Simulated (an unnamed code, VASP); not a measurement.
# Ru (0001) in two plane-wave programs

One calculation is typed for both programs; each brings its own data sets. How far apart do they land? The cell is taken from a series of runs on this material, whose earlier steps may have relaxed, scaled, displaced or heated it; both programs get it as it stands.

Method: plane waves, with VASP 6.6.1 beside it; PBE, in the unnamed code.

### 1. The starting structure

The cell holds 7 atoms: 7 Ru. Its edges and angles: a = 2.700 Å, b = 2.700 Å, c = 38.830 Å, α = 90.0°, β = 90.0°, γ = 60.0°. Vacuum lies along c.

### 2. VASP: single point, PBE, pair 1

A single point takes one fixed geometry, so differences don't come from the geometry; what else differs is listed under the comparison.

Lines of VASP's logs that name or quote its potential files are left out.

INCAR

```
SYSTEM = Ru
PREC = Accurate
ENCUT = 400
EDIFF = 1E-06
NELM = 120
ISMEAR = -1
SIGMA = 0.1
LREAL = .FALSE.
ALGO = Normal
GGA = PE
NBANDS = 60
LASPH = .TRUE.
LORBIT = 11
LWAVE = .FALSE.
LCHARG = .FALSE.
ISIF = 2
LDIPOL = .TRUE.
IDIPOL = 3
DIPOL = 0.5 0.5 0.5
LVHAR = .TRUE.
GGA_COMPAT = .FALSE.
NELMDL = -8
KPAR = 4
```

POSCAR

```
Ru
1.0
    2.7000000000      0.0000000000      0.0000000000
    1.3500000000      2.3382685902      0.0000000000
    0.0000000000      0.0000000000     38.8304000000
Ru
7
Direct
    0.0000000000      0.0000000000      0.3347892373
    0.6666666667      0.6666666667      0.3898594915
    0.0000000000      0.0000000000      0.4449297458
    0.6666666667      0.6666666667      0.5000000000
    0.0000000000      0.0000000000      0.5550702542
    0.6666666667      0.6666666667      0.6101405085
    0.0000000000      0.0000000000      0.6652107627
```

KPOINTS

```
Automatic mesh
0
Gamma
17 17 1
0 0 0
```

The projector-augmented-wave data sets are Ru_pv (PBE family, release 64).

Command:

```sh
$ mpirun -np 4 vasp_std
```

Numbers of over 12 decimals in the logs are rounded to 6 here.

Output:

```text
[banner, memory and clock lines left out]
running    4 mpi-ranks, on    1 nodes
 distrk:  each k-point on    1 cores,    4 groups
 distr:  one band on    1 cores,    1 groups

 POSCAR found type information on POSCAR Ru
 POSCAR found :  1 types and       7 ions
 LDA part: xc-table for (Slater+PW92), standard interpolation
 POSCAR, INCAR and KPOINTS ok, starting setup
 FFT: planning ... GRIDC
 FFT: planning ... GRID_SOFT
 FFT: planning ... GRID
 WAVECAR not read
 entering main loop
       N       E                     dE             d eps       ncg     rms          rms(c)
DAV:   1     0.864780333436E+03    0.86478E+03   -0.56669E+04  5360   0.128E+03
DAV:   2    -0.397110650879E+02   -0.90449E+03   -0.86974E+03  4368   0.421E+02
DAV:   3    -0.664002288993E+02   -0.26689E+02   -0.25645E+02  4960   0.691E+01
DAV:   4    -0.673375513364E+02   -0.93732E+00   -0.91600E+00  5160   0.100E+01
DAV:   5    -0.673756880527E+02   -0.38137E-01   -0.37972E-01  5156   0.171E+00
DAV:   6    -0.673772721818E+02   -0.15841E-02   -0.15806E-02  5300   0.292E-01
DAV:   7    -0.673773554814E+02   -0.83300E-04   -0.83064E-04  5296   0.543E-02
DAV:   8    -0.673773613458E+02   -0.58644E-05   -0.58512E-05  4036   0.101E-02    0.316E+01
DAV:   9    -0.708131144533E+02   -0.34358E+01   -0.42432E+01  4712   0.377E+01    0.258E+01
DAV:  10    -0.157185811260E+03   -0.86373E+02   -0.36358E+02  5792   0.101E+02    0.781E+01
DAV:  11    -0.112448113520E+03    0.44738E+02   -0.54773E+01  4744   0.199E+01    0.555E+01
DAV:  12    -0.693524796093E+02    0.43096E+02   -0.34713E+01  4564   0.401E+01    0.242E+01
DAV:  13    -0.631520396710E+02    0.62004E+01   -0.40612E+01  5176   0.254E+01    0.101E+01
DAV:  14    -0.626735580138E+02    0.47848E+00   -0.45148E+00  4924   0.106E+01    0.667E+00
[...]
DAV:  28    -0.625977497945E+02   -0.56885E-04   -0.15962E-05  3956   0.254E-02    0.122E-02
DAV:  29    -0.625977731034E+02   -0.23309E-04   -0.29404E-06  2732   0.913E-03    0.126E-02
DAV:  30    -0.625977839389E+02   -0.10835E-04   -0.12835E-06  2492   0.601E-03    0.853E-03
DAV:  31    -0.625977903959E+02   -0.64570E-05   -0.12789E-06  2508   0.796E-03    0.234E-03
DAV:  32    -0.625977944869E+02   -0.40910E-05   -0.36480E-07  2176   0.315E-03    0.201E-03
DAV:  33    -0.625977991550E+02   -0.46681E-05   -0.28708E-07  2224   0.333E-03    0.213E-03
DAV:  34    -0.625978013070E+02   -0.21519E-05   -0.16250E-07  2072   0.223E-03    0.186E-03
DAV:  35    -0.625978017466E+02   -0.43968E-06   -0.28052E-08  2016   0.859E-04
   1 F= -.62597802E+02 E0= -.62472712E+02  d E =-.250180E+00
```

OUTCAR, selected parts (step 2):

```text
ion  position               nearest neighbor table
   1  0.000  0.000  0.335-   2 2.65   2 2.65   2 2.65
   2  0.667  0.667  0.390-   1 2.65   1 2.65   1 2.65   3 2.65   3 2.65   3 2.65
   3  0.000  0.000  0.445-   4 2.65   4 2.65   4 2.65   2 2.65   2 2.65   2 2.65
   4  0.667  0.667  0.500-   3 2.65   5 2.65   3 2.65   5 2.65   3 2.65   5 2.65
   5  0.000  0.000  0.555-   4 2.65   4 2.65   4 2.65   6 2.65   6 2.65   6 2.65
   6  0.667  0.667  0.610-   7 2.65   7 2.65   7 2.65   5 2.65   5 2.65   5 2.65
   7  0.000  0.000  0.665-   6 2.65   6 2.65   6 2.65

  LATTYP: Found a hexagonal cell.
 ALAT       =     2.7000000000
 C/A-ratio  =    14.3816296297

 Subroutine GETGRP returns: Found 12 space group operations
 (whereof 12 operations were pure point group operations)

The static configuration has the point symmetry D_3h.

 Found     33 irreducible k-points:

   k-points           NKPTS =     33   k-points in BZ     NKDIM =     33   number of bands    NBANDS=     60

   dimension x,y,z NGX =    18 NGY =   18 NGZ =  256
   dimension x,y,z NGXF=    36 NGYF=   36 NGZF=  512

   ENCUT  =  400.0 eV  29.40 Ry    5.42 a.u.   4.40  4.40 63.32*2*pi/ulx,y,z

   NELECT =      98.0000    total number of electrons

 k-points in reciprocal lattice and weights: Automatic mesh
   0.00000000  0.00000000  0.00000000       0.003
   0.05882353 -0.00000000  0.00000000       0.021
   0.11764706 -0.00000000  0.00000000       0.021
   0.17647059  0.00000000  0.00000000       0.021
   0.23529412 -0.00000000  0.00000000       0.021
   0.29411765 -0.00000000  0.00000000       0.021
   0.35294118 -0.00000000  0.00000000       0.021
   0.41176471 -0.00000000  0.00000000       0.021
   0.47058824 -0.00000000  0.00000000       0.021
[...]
-0.41176471  0.29411765  0.00000000       0.021
  -0.35294118  0.29411765  0.00000000       0.021

 dipolmoment           0.000000      0.000000      0.000000 electrons x Angstroem

 average (electrostatic) potential at core
       1 -77.8253       2 -78.2612       3 -78.1541       4 -78.1398       5 -78.1541
       6 -78.2612       7 -77.8253

 E-fermi :   1.9143

 k-point     1 :       0.0000    0.0000    0.0000
  band No.  band energies     occupation
    ...
     50       1.3178      1.99488
     51       1.3178      1.99488
     52       1.4798      1.97440
     53       1.9511      0.81795
     54       1.9511      0.81795
     55       2.5188      0.00473
     56       2.5188      0.00473
     57       2.5670      0.00292
     58       2.9080      0.00010
     59       2.9080      0.00010
    ...

 k-point     2 :       0.0588   -0.0000    0.0000
  band No.  band energies     occupation
    ...
     51       1.2764      1.99661
     52       1.2796      1.99650
     53       1.9192      0.97555
     54       1.9296      0.92374
     55       1.9722      0.71844
     56       2.1700      0.14388
     57       2.4999      0.00571
     58       2.6879      0.00087
     59       2.9096      0.00010
     60       3.0926      0.00002

 k-point     3 :       0.1176   -0.0000    0.0000
  band No.  band energies     occupation
    ...
     51       1.0014      1.99978
     52       1.2130      1.99820
     53       1.3856      1.98994
     54       1.6693      1.84116
     55       1.8473      1.32329
     56       2.2528      0.06554
     57       2.4516      0.00924
     58       2.9100      0.00009
     59       3.0542      0.00002
     60       3.1516      0.00001

  Total       -0.3544095     -0.3544095     -1.1308718     -0.0000000      0.0000000     -0.0000000
  in kB       -2.3162527     -2.3162527     -7.3908424     -0.0000000      0.0000000     -0.0000000
  external PRESSURE =      -4.0077826 kB  Pullay stress =       0.0000000 kB

  energy-cutoff  :      400.00
  volume of cell :      245.15
      direct lattice vectors                 reciprocal lattice vectors
     2.700000000  0.000000000  0.000000000     0.370370370 -0.213833433  0.000000000
     1.350000000  2.338268590  0.000000000     0.000000000  0.427666866  0.000000000
     0.000000000  0.000000000 38.830400000     0.000000000  0.000000000  0.025753018

 POSITION                                       TOTAL-FORCE (eV/Angst)
 -----------------------------------------------------------------------------------
      0.00000      0.00000     13.00000        -0.000000     -0.000000      0.548278
      2.70000      1.55885     15.13840         0.000000      0.000000     -0.671218
      0.00000      0.00000     17.27680         0.000000     -0.000000     -0.191317
      2.70000      1.55885     19.41520        -0.000000      0.000000     -0.000000
      0.00000      0.00000     21.55360        -0.000000     -0.000000      0.191317
      2.70000      1.55885     23.69200         0.000000      0.000000      0.671218
      0.00000      0.00000     25.83040        -0.000000     -0.000000     -0.548278
 -----------------------------------------------------------------------------------
    total drift:                               -0.000000     -0.000000     -0.000000

  FREE ENERGIE OF THE ION-ELECTRON SYSTEM (eV)
  ---------------------------------------------------
  free  energy   TOTEN  =       -62.5978017466 eV

  energy  without entropy=      -62.3476217475  energy(sigma->0) =      -62.47271175

 vacuum level on the upper side and lower side of the slab         6.978         6.978

 total charge
# of ion       s       p       d       tot
------------------------------------------
    1        0.389   6.217   5.937  12.542
    2        0.406   6.316   5.940  12.661
    3        0.408   6.319   5.956  12.683
    4        0.408   6.319   5.957  12.684
    5        0.408   6.319   5.956  12.683
    6        0.406   6.316   5.940  12.661
    7        0.389   6.217   5.937  12.542
--------------------------------------------------
tot          2.812  44.024  41.622  88.457

[... 3 further parts left out ...]
```

### 3. The unnamed code: single point, PBE, pair 1

The unnamed code runs on its default PAW (the set named soft_2) files.

The same cell, functional, mesh and smearing now go to the unnamed code, which takes its cutoff from its data sets.

input.yaml

```yaml
crystal:
  lattice:
    - [2.7, 0.0, 0.0]
    - [1.35, 2.3382685902, 0.0]
    - [0.0, 0.0, 38.8304]
  atoms:
    - { symbol: Ru, position: [0.0, 0.0, 0.3347892373] }
    - { symbol: Ru, position: [0.6666666667, 0.6666666667, 0.3898594915] }
    - { symbol: Ru, position: [0.0, 0.0, 0.4449297458] }
    - { symbol: Ru, position: [0.6666666667, 0.6666666667, 0.5] }
    - { symbol: Ru, position: [0.0, 0.0, 0.5550702542] }
    - { symbol: Ru, position: [0.6666666667, 0.6666666667, 0.6101405085] }
    - { symbol: Ru, position: [0.0, 0.0, 0.6652107627] }
kpoints:
  mp_grid: { grid: [17, 17, 1] }
hamiltonian:
  xc: pbe
scf:
  occupations: { method: fermi_dirac, width: 0.1 }
  convergence: { dr2_threshold: 1.0e-09 }
efield:
  axis: 3
  dipole_correction: true
  ramp_position: 0.97
  ramp_width: 0.06
output:
  write_potential: true
  write_density: true
  volumetric_format: npy
```

Command:

```sh
$ dft run input.yaml --threads 2 --pin off --max-ram 3072MiB --backend cpu --events-out ev --progress --plain --runs-dir out
```

Output:

```text
Engine: dft, aarch64-unknown-linux-gnu
Pseudopotentials: kind: paw
Pseudopotential: Ru, paw, valence charge 16, recommended cutoff 420 eV (normal), Ru.paw
Functional definition: PBE
  parameter kappa = 0.804
  parameter beta = 0.066725
  exchange = pbe_x(kappa = kappa, mu = beta*pi^2/3)
  correlation = pbe_c(beta = beta)
Crystal: 7 atoms, lattice volume = 245.149 Å³
Basis set: ecut = 420 eV, 4863 PW (Γ)
Bands: 68, of which v1, the nominal top of the filled ones, is band 56 counted from 1 (55 counted from 0)
Symmetry: 6 space group operations
k-points: 33 of 289 (time reversal used)
Non-local potential: Ru, projectors of the file, l = 0: 3, l = 1: 2, l = 2: 2, l = 3: 1
PAW form: soft (Blöchl's): semilocal exchange-correlation on the pseudo side does not see the compensation charge
PAW one-centre angular grid: Ru, 590 points (default); XC on 64 Gauss nodes
Initial density: superposition of atomic densities (neutral atoms: chi_scale 0, normalization atom), corrected by the library's trained network
Initial wavefunctions: pseudopotential atomic-orbital guess
Functional: x = pbe(κ = 0.804, μ = 0.219515), c = pbe(β = 0.066725)
SCF iter   1: F=—  HF=-41148.856495 eV  |F-HF|=—  |Δ(HF+E_count)|=         —  Δρ=1.19e-2  dr2=5.95e0  ethr=1.77e-3  p=0.000 e·Å  D=4.23e-13 V/Å  ΔV_dip=-0.00 eV  dr2_dipole=2.60e-6  V_vac-E_F(+/−)=4.64/4.64 eV  ⟨swp⟩=7.8  Hψ=9633  notcnv=0  defer=7
efield: sawtooth ramp at fractional position 0.9700 (set: `efield.ramp_position`, or a place that a band, a saddle search or an elastic batch's reference lends), width 0.0600; the density the first Hamiltonian is built on has a dipole p = 0.000 e·Å; the dipole correction subtracts the counter field D = 4.23e-13 V/Å, which shifts the + side's vacuum level by -0.00 eV against the − side's; the planar-averaged density in the ramp window peaks in size at 3.1e-6 e/Å³
preconditioner: auto → LDOS  [metal: Δε(μ)=0.011 eV  Ē_g=4.887 eV  σ=0.100 eV  W_gap=0.03  n_scr=28 (ndim 8)  ℏωp=17.7 eV  f_vac=0.576  D(μ)=7.77/eV (n_scr^D=28)  β→1.0]
SCF iter   2: F=—  HF=-41148.802131 eV  |F-HF|=—  |Δ(HF+E_count)|=   5.44e-2  Δρ=3.01e-3  dr2=2.86e-2  ethr=1.77e-3  p=0.000 e·Å  D=1.72e-5 V/Å  ΔV_dip=-0.00 eV  dr2_dipole=5.00e-6  V_vac-E_F(+/−)=4.97/4.97 eV  ⟨swp⟩=1.0  Hψ=2607  notcnv=0  defer=8
SCF iter   3: F=—  HF=-41148.798238 eV  |F-HF|=—  |Δ(HF+E_count)|=   3.89e-3  Δρ=1.34e-3  dr2=1.02e-2  ethr=2.55e-5  p=0.000 e·Å  D=1.27e-5 V/Å  ΔV_dip=-0.00 eV  dr2_dipole=8.31e-8  V_vac-E_F(+/−)=5.04/5.04 eV  ⟨swp⟩=3.0  Hψ=4688  notcnv=0  defer=10
SCF iter   4: F=—  HF=-41148.797474 eV  |F-HF|=—  |Δ(HF+E_count)|=   7.64e-4  Δρ=2.54e-4  dr2=4.71e-4  ethr=9.08e-6  p=0.000 e·Å  D=5.62e-6 V/Å  ΔV_dip=-0.00 eV  dr2_dipole=1.11e-8  V_vac-E_F(+/−)=5.04/5.05 eV  ⟨swp⟩=2.1  Hψ=3127  notcnv=0  defer=10
SCF iter   5: F=—  HF=-41148.797447 eV  |F-HF|=—  |Δ(HF+E_count)|=   2.68e-5  Δρ=7.32e-5  dr2=2.16e-5  ethr=4.21e-7  p=0.000 e·Å  D=2.61e-6 V/Å  ΔV_dip=-0.00 eV  dr2_dipole=1.21e-9  V_vac-E_F(+/−)=5.05/5.05 eV  ⟨swp⟩=3.3  Hψ=4416  notcnv=0  defer=10
SCF iter   6: F=—  HF=-41148.797446 eV  |F-HF|=—  |Δ(HF+E_count)|=   4.73e-7  Δρ=2.81e-5  dr2=4.24e-6  ethr=1.93e-8  p=-0.000 e·Å  D=-4.08e-7 V/Å  ΔV_dip=0.00 eV  dr2_dipole=2.76e-10  V_vac-E_F(+/−)=5.06/5.06 eV  ⟨swp⟩=2.5  Hψ=3689  notcnv=0  defer=10
SCF iter   7: F=—  HF=-41148.797611 eV  |F-HF|=—  |Δ(HF+E_count)|=   1.65e-4  Δρ=1.41e-5  dr2=9.74e-7  ethr=3.78e-9  p=-0.000 e·Å  D=-4.68e-7 V/Å  ΔV_dip=0.00 eV  dr2_dipole=3.13e-10  V_vac-E_F(+/−)=5.06/5.06 eV  ⟨swp⟩=2.9  Hψ=4304  notcnv=0  defer=10
SCF iter   8: F=—  HF=-41148.797612 eV  |F-HF|=—  |Δ(HF+E_count)|=   2.60e-7  Δρ=4.24e-6  dr2=4.70e-8  ethr=8.69e-10  p=-0.000 e·Å  D=-4.56e-7 V/Å  ΔV_dip=0.00 eV  dr2_dipole=4.43e-11  V_vac-E_F(+/−)=5.07/5.07 eV  ⟨swp⟩=2.3  Hψ=3512  notcnv=0  defer=10
SCF iter   9: F=—  HF=-41148.797612 eV  |F-HF|=—  |Δ(HF+E_count)|=   1.44e-7  Δρ=1.37e-6  dr2=5.24e-9  ethr=4.20e-11  p=-0.000 e·Å  D=-1.72e-7 V/Å  ΔV_dip=0.00 eV  dr2_dipole=3.32e-12  V_vac-E_F(+/−)=5.07/5.07 eV  ⟨swp⟩=3.2  Hψ=4558  notcnv=0  defer=10
SCF iter  10: F=-41148.797612 eV  HF=-41148.797612 eV  |F-HF|=1.46e-9  |Δ(HF+E_count)|=   1.33e-8  Δρ=4.03e-7  dr2=2.62e-10  ethr=1.00e-12  p=-0.000 e·Å  D=-6.28e-8 V/Å  ΔV_dip=0.00 eV  dr2_dipole=4.57e-13  V_vac-E_F(+/−)=5.07/5.07 eV  ⟨swp⟩=7.7  Hψ=6249  notcnv=0
SCF 1 converged in 10 iterations: F = -41148.797612 eV  dr2 = 2.62e-10
  greatest PAW one-centre occupation: 0.998 electrons in one spin orbital (limit 2), on the Ru atom at site 6 (counted from 0), in its partial waves of l = 0
WARN: The output density's exchange-correlation potential varies sharply where the density is thin. Do not read a vacuum level from v_tot or v_xc, or from such a field of the output density. On a cell that repeats whose density bears no net charge and no dipole along the vacuum's axis use v_es (v_loc + v_h of the components); under efield.dipole_correction with no amplitude use v_es + v_field, which holds any externa [...]
SCF converged after 10 iterations
Free energy (F): -41148.797612 eV
Harris-Foulkes:  -41148.797612 eV  (|F-HF|=1.46e-9)
Internal energy: -41148.547729 eV  (E = F + TS)
E sigma→0 (E₀):  -41148.672671 eV
Entropy (-TS):   -0.249882 eV (-35.697 meV/atom)
Fermi energy:    6.055136 eV
Dipole field:    D = -0.000001 V/Å  (p = -0.000001 e·Å, saw-weighted, corrected)
Work function:   Φ+ = 5.0661 eV   Φ− = 5.0660 eV
Levels:          The Fermi level and band energies are counted from a zero that moves with the ramp; work functions are not
--- Per-component energies (eV) ---
  E_band       = -2316.975388
  E_kinetic    = 3596.754508
  E_local      = -451769.454355  (includes V_loc(G=0)·N_el)
  E_nonlocal   = 2403.045855
  E_hartree    = 223338.170970
  E_xc         = -1331.380301
  E_vxc        = -1671.152779  (∫ρ·V_xc dr)
  E_paw        = -24225.627085  (= ΣΔE_a)
  E_vpaw       = -1552.512248  (= ΣTr[D̂ρ^β])
  E_aug_tail   = -0.001377  (compensation charges beyond the density's cutoff)
  E_efield     = 0.000000  (sawtooth field / dipole correction)
  E_vefield    = 0.000000  (∫n·V_field dr)
  E_ewald      = 206839.944055
  E_smearing   = -0.249882  (= −TS)
  E_closure    = -0.000000  (closes the sum)
  Σ components = -41148.797612   (vs F -41148.797612, Δ=0.00e0)
--- Band table (eV; the first three rows and the last of 33) ---
  k-point 0: bands = [... 52 lower, 4.1451, 4.3922, 4.9155, 4.9155, 5.4580, 5.4580, 5.6167, 6.0921, ... 8 higher]
  k-point 1: bands = [... 52 lower, 4.2377, 4.4043, 4.8297, 4.8657, 5.3573, 5.4166, 5.4198, 6.0601, ... 8 higher]
  k-point 2: bands = [... 52 lower, 4.3113, 4.5026, 4.5048, 4.8137, 4.9991, 5.1406, 5.3530, 5.5245, ... 8 higher]
  k-point 32: bands = [... 52 lower, 4.9464, 5.4823, 6.3308, 6.6738, 6.6756, 7.0050, 7.1412, 7.1704, ... 8 higher]
```

The job ended after 81 s (2 threads of Arm Neoverse N1, shared host).

In the SCF lines HF is the Harris–Foulkes energy and dr2 the Hartree energy of the density residual, in eV; the loop may stop once dr2 is under the threshold and the program's other checks hold. Hψ counts applications of the Hamiltonian.

### 4. Comparison

Known differences besides the potentials themselves: the data sets hold 112 valence electrons in the unnamed code (on its default PAW (the set named soft_2) files) and 98 in VASP; the cutoff is 420 eV in the unnamed code and 400 eV in VASP. Total energies have different zeros and are not compared.

Compared:

```
                                   quantity  unnamed  VASP  difference
 work function, lower of the two faces (eV)    5.07  5.06        0.00
work function, higher of the two faces (eV)    5.07  5.06        0.00
```

Where the cell holds vacuum, a pressure given here is an average over it and none of the material.

(Continued in part 2 of 2.)

[Lines on the potential files, build, host, timing and source positions are cut from VASP's logs without a mark.]

[Logs are printed without paths, hosts, clocks, repeated set-up lines and the standing remarks that a program may print on its own settings, such as how far it seeks lower states.]

[Hosts, paths, dates, database ids (printed as entryN), source tags and the programs' standing remarks are cut or masked in the printed files.]

[VASP runs that did not converge can be left out without a line of their own.]
